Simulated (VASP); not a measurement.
Calculation: LDA (Ceperley-Alder, Perdew-Zunger), VASP's LDA PAW potentials (set 64) (plane waves; VASP 6.6.1).

Input for VASP

**INCAR**
```
ALGO=Normal
EDIFF=1E-6
ENCUT=210
ISIF=2
ISMEAR=0
LASPH=T
LCHARG=F
LMAXMIX=4
LREAL=F
LWAVE=F
NELM=100
PREC=Accurate
SIGMA=0.02
SYSTEM=CsPbI3
```

File KPOINTS:
```
Automatic mesh
0
Gamma
8 8 8
0.5 0.5 0.5
```

**POSCAR**
```
CsPbI3
1
    6.3793070000     0.0000000000     0.0000000000
    0.0000000000     6.3793070000     0.0000000000
    0.0000000000     0.0000000000     6.3793070000
Cs Pb I
1 1 3
Direct
  0.5000000000   0.5000000000   0.5000000000
  0.0000000000   0.0000000000   0.0000000000
  0.0000000000   0.0000000000   0.5000000000
  0.5000000000   0.0000000000   0.0000000000
  0.0000000000   0.5000000000   0.0000000000
```

POTCAR, in this order: Cs_sv Pb_d I (LDA.64 set). Program: vasp_std.

At this cut-off the stress carries a Pulay error, which pulls relaxed volumes low.

Predict the energy per atom (σ→0), pressure.

```json
{
 "energy per atom (σ→0)": "-3.169 eV/atom",
 "pressure": "-3.27 GPa"
}
```

File OSZICAR:
```
...
DAV:   7    -0.158460403433E+02    0.53476E-01   -0.34848E-01  1324   0.267E+00    0.109E+00
DAV:   8    -0.158449157732E+02    0.11246E-02   -0.55383E-02  1198   0.158E+00    0.238E-01
DAV:   9    -0.158433047299E+02    0.16110E-02   -0.82135E-03  1268   0.630E-01    0.842E-02
DAV:  10    -0.158432676916E+02    0.37038E-04   -0.66994E-04  1194   0.136E-01    0.449E-02
DAV:  11    -0.158432576894E+02    0.10002E-04   -0.11416E-04  1344   0.452E-02    0.113E-02
DAV:  12    -0.158432560857E+02    0.16037E-05   -0.19956E-05  1268   0.332E-02    0.531E-03
DAV:  13    -0.158432557873E+02    0.29844E-06   -0.20374E-06   986   0.733E-03
   1 F= -.15843256E+02 E0= -.15843256E+02  d E =-.439727E-23
```

The structure comes from a computed database's CsPbI3 entry; how it stands against other phases isn't given here. The cell was not relaxed at this level. The run is one of a series of settings (ENCUT = 210, GGA removed, KPOINTS 8×8×8 Γ-centred mesh shifted by (0.5, 0.5, 0.5), POTCAR Cs_sv Pb_d I (LDA.64 set) against the base run), some of them coarse on purpose.
